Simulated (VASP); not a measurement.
# RbCrF6 (a cell with a defect) in VASP: single point with PBE+U

Aim: the single point of RbCrF6 (a cell with a defect) with PBE+U.

Everything below comes from runs of VASP 6.6.1. Logs are shortened: lines on timing, memory, paths and dates and some standing lists are left out, and cuts for length are marked.

**1. The crystal as given**

The cell holds a defect, 8 atoms: a = 6.106 Å, b = 5.971 Å, c = 6.128 Å, α = 60.53°, β = 61.34°, γ = 59.46°.

The cell was built by a generator and needn't be a form met in nature.

**2. Single point, PBE+U**

INCAR

```
PREC     = Accurate       # precision mode
ENCUT    = 520            # plane-wave cutoff, eV
EDIFF    = 1E-6           # SCF threshold, eV
ISMEAR   = -1             # smearing method
SIGMA    = 0.1            # smearing width, eV
LREAL    = F              # projectors in reciprocal space
LASPH    = T              # aspherical terms in the spheres
NELM     = 150            # most SCF steps
ALGO     = Normal         # electronic algorithm
ISIF     = 2              # what is computed and relaxed
LWAVE    = F              # write WAVECAR
LCHARG   = T              # write CHGCAR
LMAXMIX  = 4              # l up to which the mixer works
LDAU     = T              # DFT+U
LDAUTYPE = 2            
LDAUL    = 2 -1 -1        # shell
LDAUU    = 5.78 0 0       # U, eV
LDAUJ    = 0 0 0        
LDAUPRINT= 1            
GGA      = PE             # functional
LELF     = T              # ELF
LVHAR    = T            
NBANDS   = 42             # bands
```

KPOINTS

```
Automatic mesh
0
Gamma
  4 4 4
  0.5 0.5 0.5
```

POSCAR

```
RbCrF6
1.0
   -0.0461980000      4.2837670000      4.3505100000
    4.1914830000      0.0516810000      4.2526310000
    4.3354930000      4.3298980000     -0.0923290000
Cr Rb F
1 1 6
Direct
    0.9895530000      0.9935890000      0.9842280000
    0.2351300000      0.2833120000      0.2456750000
    0.8023320000      0.1646790000      0.2353310000
    0.1875700000      0.8316000000      0.1692130000
    0.2073630000      0.8339140000      0.7959140000
    0.7700900000      0.2096060000      0.7815580000
    0.1964590000      0.2079630000      0.8093450000
    0.8100650000      0.7305190000      0.2154160000
```

Potentials or basis: VASP PAW PBE potentials, release 64 (Cr_pv, Rb_sv, F).

Command:

```
$ cat potpaw_PBE.64/Cr_pv/POTCAR potpaw_PBE.64/Rb_sv/POTCAR potpaw_PBE.64/F/POTCAR > POTCAR
$ mpirun -np 1 vasp_std > vasp.out
```

OUTCAR:

```text
PREC = Accurate
   ENCUT = 520
   EDIFF = 1E-6
   ISMEAR = -1
   LREAL = F
   LASPH = T
   NELM = 150
   ISIF = 2
   GGA = PE

 ion  position               nearest neighbor table
   1  0.990  0.994  0.984-   5 1.53   4 1.65   6 1.81   7 1.84   3 1.84   8 1.94   2 3.46   2 3.76
                             2 3.78   2 3.93
   2  0.235  0.283  0.246-   8 2.61   4 2.95   7 3.05   5 3.07   3 3.10   5 3.10   4 3.12   6 3.13
                             3 3.14   6 3.15   7 3.16   8 3.38   1 3.46   1 3.76   1 3.78   1 3.93
   3  0.802  0.165  0.235-   1 1.84   2 3.10   2 3.14
   4  0.188  0.832  0.169-   1 1.65   2 2.95   2 3.12
   5  0.207  0.834  0.796-   1 1.53   2 3.07   2 3.10
   6  0.770  0.210  0.782-   1 1.81   2 3.13   2 3.15
   7  0.196  0.208  0.809-   1 1.84   2 3.05   2 3.16
   8  0.810  0.731  0.215-   1 1.94   2 2.61   2 3.38

  LATTYP: Found a triclinic cell.
 ALAT       =    10.4002026542
 B/A-ratio  =     0.5741494347
 C/A-ratio  =     0.6000080508
 COS(alpha) =     0.0141052031
 COS(beta)  =     0.3183066551
 COS(gamma) =     0.8584023306

  Lattice vectors:

 A1 = (   4.0474730000,  -4.2265360000,   8.5975910000)
 A2 = (   4.1914830000,   0.0516810000,   4.2526310000)
 A3 = (  -4.3816910000,  -0.0461310000,   4.4428390000)

Analysis of symmetry for initial positions (statically):
=====================================================================
 Subroutine PRICEL returns:
 Original cell was already a primitive cell.

 Routine SETGRP: Setting up the symmetry group for a
 triclinic supercell.

 Subroutine GETGRP returns: Found  1 space group operations
 (whereof  1 operations were pure point group operations)
 out of a pool of  2 trial point group operations.

The static configuration has the point symmetry C_1 .

Analysis of symmetry for dynamics (positions and initial velocities):
=====================================================================
 Subroutine PRICEL returns:
 Original cell was already a primitive cell.

 Routine SETGRP: Setting up the symmetry group for a
 triclinic supercell.

 Subroutine GETGRP returns: Found  1 space group operations
 (whereof  1 operations were pure point group operations)
 out of a pool of  2 trial point group operations.

The dynamic configuration has the point symmetry C_1 .

 Subroutine INISYM returns: Found  1 space group operations
 (whereof  1 operations are pure point group operations),
 and found     1 'primitive' translations

----------------------------------------------------------------------------------------

                                     Primitive cell

  volume of cell :     159.4709

  direct lattice vectors                    reciprocal lattice vectors
    -0.046198000  4.283767000  4.350510000    -0.115495896  0.118041924  0.112400667
     4.191483000  0.051681000  4.252631000     0.120603728 -0.118249440  0.117716015
     4.335493000  4.329898000 -0.092329000     0.112825888  0.115579432 -0.112608183

  length of vectors
     6.105712999  5.971270475  6.128053597     0.199767634  0.205876782  0.196898169

  position of ions in fractional coordinates (direct lattice)
     0.989553000  0.993589000  0.984228000
     0.235130000  0.283312000  0.245675000
     0.802332000  0.164679000  0.235331000
     0.187570000  0.831600000  0.169213000
     0.207363000  0.833914000  0.795914000
     0.770090000  0.209606000  0.781558000
     0.196459000  0.207963000  0.809345000
     0.810065000  0.730519000  0.215416000

  ion indices of the primitive-cell ions
   primitive index   ion index
                 1           1
                 2           2
                 3           3
                 4           4
                 5           5
                 6           6
[... 70 lines left out ...]
   LSORBIT =      F    spin-orbit coupling
   LASPH  =      T    aspherical Exc in radial PAW
   ENCUT  =  520.0 eV  38.22 Ry    6.18 a.u.  11.35 11.10 11.39*2*pi/ulx,y,z
   NELM   =    150;   NELMIN=  2; NELMDL= -5     # of ELM steps
   EDIFF  = 0.1E-05   stopping-criterion for ELM
   LREAL  =      F    real-space projection
   EDIFFG = 0.1E-04   stopping-criterion for IOM
   NSW    =      0    number of steps for IOM
   IBRION =     -1    ionic relax: 0-MD 1-quasi-New 2-CG
   NFREE  =      0    steps in history (QN), initial steepest desc. (CG)
   ISIF   =      2    stress and relaxation
   ISYM   =      2    0-nonsym 1-usesym 2-fastsym
   POTIM  = 0.5000    time-step for ionic-motion
   TEBEG  =    0.0;   TEEND  =   0.0 temperature during run
   PSTRESS=    0.0 pullay stress
   NELECT =      63.0000    total number of electrons
   NUPDOWN=      -1.0000    fix difference up-down
   EMIN   =  10.00;   EMAX   =-10.00  energy-range for DOS
   EFERMI =   0.00;   METHOD = LEGACY
   ISMEAR =    -1;   SIGMA  =   0.10  broadening in eV -4-tet -1-fermi 0-gaus
   EFERMI_NEDOS =   21; number of points for ismear=-14 and -15
   IALGO  =     38    algorithm
   IMIX   =      4    mixing-type and parameters
     AMIX     =   0.40;   BMIX     =  1.00
     AMIX_MAG =   1.60;   BMIX_MAG =  1.00
  volume/ion in A,a.u.               =      19.93       134.52
  Fermi-wavevector in a.u.,A,eV,Ry     =   1.201235  2.270005 19.632731  1.442965
  Thomas-Fermi vector in A             =   2.337049
   LORBIT       =      0    0 simple, 1 ext, 2 COOP (PROOUT), +10 PAW based schemes
 LDA+U is selected, type is set to LDAUTYPE =  2
   angular momentum for each species LDAUL =     2   -1   -1
   U (eV)           for each species LDAUU =   5.8  0.0  0.0
   J (eV)           for each species LDAUJ =   0.0  0.0  0.0
   GGA     = PE    functional components
   LHFCALC =     F    Hartree Fock is set to
   AEXX    =    0.0000 exact exchange contribution
   IVDW    =     0    specifies the selected vdW correction
   LEPSILON=     F    determine dielectric tensor
   LRPA    =     F    only Hartree local field effects (RPA)
 non-spin polarized calculation
  energy-cutoff  :      520.00
  volume of cell :      159.47
 maximum number of plane-waves:      4307
 NGX is ok and might be reduce to    48
   NGX = 23   NGY = 23   NGZ = 23

atom =   1  type =  1  l = 2

 onsite density matrix

spin component  1

  0.2912  0.1218 -0.0070 -0.0674 -0.0151
  0.1218  0.5080  0.0317 -0.1686 -0.0233
 -0.0070  0.0317  0.4409  0.0164 -0.0220
 -0.0674 -0.1686  0.0164  0.3275 -0.0628
 -0.0151 -0.0233 -0.0220 -0.0628  0.5377

spin component  2

  0.2912  0.1218 -0.0070 -0.0674 -0.0151
  0.1218  0.5080  0.0317 -0.1686 -0.0233
 -0.0070  0.0317  0.4409  0.0164 -0.0220
 -0.0674 -0.1686  0.0164  0.3275 -0.0628
 -0.0151 -0.0233 -0.0220 -0.0628  0.5377

 occupancies and eigenvectors

  o =  0.2101  v =  0.0810 -0.5238  0.1154 -0.8199 -0.1830  0.0000  0.0000  0.0000  0.0000  0.0000      0.0000  0.0000  0.0000  0.0000  0.0000  0.0000  0.0000  0.0000  0.0000  0.0000
  o =  0.2101  v =  0.0000  0.0000  0.0000  0.0000  0.0000  0.0810 -0.5238  0.1154 -0.8199 -0.1830      0.0000  0.0000  0.0000  0.0000  0.0000  0.0000  0.0000  0.0000  0.0000  0.0000
  o =  0.2369  v =  0.0000  0.0000  0.0000  0.0000  0.0000  0.9268 -0.2618  0.0614  0.2490  0.0827      0.0000  0.0000  0.0000  0.0000  0.0000  0.0000  0.0000  0.0000  0.0000  0.0000
  o =  0.2369  v =  0.9268 -0.2618  0.0614  0.2490  0.0827  0.0000  0.0000  0.0000  0.0000  0.0000      0.0000  0.0000  0.0000  0.0000  0.0000  0.0000  0.0000  0.0000  0.0000  0.0000
  o =  0.4374  v =  0.1046  0.0006 -0.9624 -0.0719 -0.2400  0.0000  0.0000  0.0000  0.0000  0.0000      0.0000  0.0000  0.0000  0.0000  0.0000  0.0000  0.0000  0.0000  0.0000  0.0000
  o =  0.4374  v =  0.0000  0.0000  0.0000  0.0000  0.0000  0.1046  0.0006 -0.9624 -0.0719 -0.2400      0.0000  0.0000  0.0000  0.0000  0.0000  0.0000  0.0000  0.0000  0.0000  0.0000
  o =  0.5584  v = -0.0523 -0.1096 -0.2290 -0.1793  0.9490  0.0000  0.0000  0.0000  0.0000  0.0000      0.0000  0.0000  0.0000  0.0000  0.0000  0.0000  0.0000  0.0000  0.0000  0.0000
  o =  0.5584  v =  0.0000  0.0000  0.0000  0.0000  0.0000 -0.0523 -0.1096 -0.2290 -0.1793  0.9490      0.0000  0.0000  0.0000  0.0000  0.0000  0.0000  0.0000  0.0000  0.0000  0.0000
  o =  0.6625  v =  0.0000  0.0000  0.0000  0.0000  0.0000  0.3476  0.8032  0.0647 -0.4779  0.0372      0.0000  0.0000  0.0000  0.0000  0.0000  0.0000  0.0000  0.0000  0.0000  0.0000
  o =  0.6625  v =  0.3476  0.8032  0.0647 -0.4779  0.0372  0.0000  0.0000  0.0000  0.0000  0.0000      0.0000  0.0000  0.0000  0.0000  0.0000  0.0000  0.0000  0.0000  0.0000  0.0000

 number of electron      62.9999998 magnetization

 Free energy of the ion-electron system (eV)
  ---------------------------------------------------
  ext. energy  EPLUGINS =         0.00000000
  ---------------------------------------------------
  free energy    TOTEN  =       -32.24013683 eV

  energy without entropy =      -32.10207992  energy(sigma->0) =      -32.17110837

 E-fermi :  -2.7295     XC(G=0):  -7.3586

 val. band max:       -2.7301935084   @ k =   0.1250  -0.1250   0.3750
 cond. band min:      -2.7294337766   @ k =   0.1250   0.1250   0.3750
 fundamental gap:      0.0007597318
 Fermi energy:        -2.7294583562

 k-point     1 :       0.1250    0.1250    0.1250
  band No.  band energies     occupation
      1     -49.0819      2.00000
      2     -48.0780      2.00000
      3     -47.6528      2.00000
      4     -27.1585      2.00000
      5     -26.4882      2.00000
      6     -25.3984      2.00000
[... 1069 lines left out ...]
     41       7.2031      0.00000
     42       7.5288      0.00000

 [... further k-points ...]

------------------------ aborting loop because EDIFF is reached ----------------------------------------

  FORCE on cell =-STRESS in cart. coord.  units (eV):
  Direction    XX          YY          ZZ          XY          YZ          ZX
  --------------------------------------------------------------------------------------
  -------------------------------------------------------------------------------------
  Total       18.0564217      9.4699646     -0.5253632     -2.6369595     -0.8534936     -1.7912286
  in kB      181.4098764     95.1431655     -5.2782375    -26.4930952     -8.5749091    -17.9961771
  external PRESSURE =      90.4249348 kB  Pullay stress =       0.0000000 kB

 VOLUME and BASIS-vectors are now :
 -----------------------------------------------------------------------------
  energy-cutoff  :      520.00
  volume of cell :      159.47
      direct lattice vectors                 reciprocal lattice vectors
    -0.046198000  4.283767000  4.350510000    -0.115495896  0.118041924  0.112400667
     4.191483000  0.051681000  4.252631000     0.120603728 -0.118249440  0.117716015
     4.335493000  4.329898000 -0.092329000     0.112825888  0.115579432 -0.112608183

 POSITION                                       TOTAL-FORCE (eV/Angst)
 -----------------------------------------------------------------------------------
      8.38601      8.55197      8.43955        11.067839     -2.897309     -2.205165
      2.24176      2.08563      2.20507        -0.406681      0.379291     -0.207013
      1.67346      4.46447      4.16914         0.206096     -1.476104     -0.199943
      4.21059      1.57916      4.33689        -0.292417      5.888984     -0.415618
      6.93644      4.37762      4.37498       -11.490953     -0.111308      1.053464
      4.23142      6.69379      4.16950         0.171804      0.194728     -0.206835
      4.37151      4.35671      1.66436         0.608201     -1.128293      0.698677
      3.95847      4.44061      6.61093         0.136110     -0.849987      1.482433
 -----------------------------------------------------------------------------------
    total drift:                               -0.000357      0.002761     -0.002920

  FREE ENERGIE OF THE ION-ELECTRON SYSTEM (eV)
  ---------------------------------------------------
  free  energy   TOTEN  =       -32.2401368315 eV

  energy  without entropy=      -32.1020799153  energy(sigma->0) =      -32.17110837
```

Run time: 11 min. Hardware: 1 thread of Intel Xeon Platinum 8375C at 2.90GHz (Ice Lake), shared host; peak memory 0.42 GiB.

Results:

```yaml
Free_energy: -32.2401 eV
Pressure: 9.0 GPa
Largest_force: 11.651 eV/Å
Band_gap_on_the_k_mesh: none (metal or under the smearing width)
```

Forces on the atoms (eV/Å):
```
Cr   11.068  -2.897  -2.205
Rb   -0.407   0.379  -0.207
F     0.206  -1.476  -0.200
F    -0.292   5.889  -0.416
F   -11.491  -0.111   1.053
F     0.172   0.195  -0.207
F     0.608  -1.128   0.699
F     0.136  -0.850   1.482
```

Stress tensor (GPa, compression positive):
```
18.14 -2.65 -1.80
-2.65  9.51 -0.86
-1.80 -0.86 -0.53
```

Eigenvalues of the final occupation matrices:
```tsv
site	spin	trace	eigenvalues
site 1 d	1	2.11	0.21 0.24 0.44 0.56 0.66
site 1 d	2	2.11	0.21 0.24 0.44 0.56 0.66
```

Caveat: an odd number of electrons without spin polarisation forces a metal; a magnetic or distorted state may lie lower; the run has no spin polarisation; U without spin polarisation on a metal has little footing. Spin polarisation is off, so any magnetic state and its effect on volume and gap are missing.
